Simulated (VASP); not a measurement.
Here is the system:

```
CELL_PARAMETERS angstrom
      1.36632    -2.36654     0.00000
      1.36632     2.36654     0.00000
      0.00000     0.00000     4.38552
ATOMIC_POSITIONS crystal
  Tc 0.33333 0.66667 0.25000
  Tc 0.66667 0.33333 0.75000
```

These are r2SCAN meta-GGA, VASP's PBE PAW potentials (set 64) (plane waves; VASP) values and carry that method's errors. Numerical set-up: 480 eV cut-off, 14×14×8 Γ-centred mesh, first-order Methfessel-Paxton smearing of 0.10 eV, potentials Tc_pv.

Each relaxation starts from this cell; other phases were not tried. The cell is not relaxed at this level: it is already under a pressure of about 0.6 GPa, so the volume changes below count from there, not from zero pressure.

Task: The cell is relaxed at 1 GPa. What happens?

Result: The volume per atom goes from 14.18 to 14.16 Å³ (-0.1 %), and the cell becomes a = 2.732 Å, b = 2.732 Å, c = 4.383 Å, α = 90.00°, β = 90.00°, γ = 120.00°, space group P6_3/mmc.

Task: The cell is relaxed at 2 GPa. What happens?

Result: The volume per atom goes from 14.18 to 14.12 Å³ (-0.4 %), and the cell becomes a = 2.7289 Å, b = 2.7289 Å, c = 4.3791 Å, α = 90.00°, β = 90.00°, γ = 120.00°, space group P6_3/mmc.

Failed runs are left out, and for metals the shear rows, which the mesh's noise covers.

The compound is Tc in the hcp structure.
